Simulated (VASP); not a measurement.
Consider the following.

```
CELL_PARAMETERS angstrom
      2.12990    -3.61245     0.00000
      2.12990     3.61245     0.00000
      0.00000     0.00000     6.71368
ATOMIC_POSITIONS crystal
  Cd 0.00000 0.00000 0.00000
  I  0.33333 0.66667 0.24900
  I  0.67278 0.33944 0.75100
```

Level of theory: PBE GGA, VASP's PBE PAW potentials (set 64) (plane waves; VASP). Run with 400 eV cut-off, 6×6×3 Γ-centred mesh, Gaussian smearing of 0.050 eV, potentials Cd I.

Give the stress tensor in GPa (positive for a compressed cell).

```
 2.86   0.02   0.10
 0.02   3.46  -0.08
 0.10  -0.08   3.47
```
The pressure is its mean diagonal, 3.26 GPa.

The compound is CdI2 in the 1T layered structure. The cell was not relaxed at this level, atoms are displaced from their ideal sites.
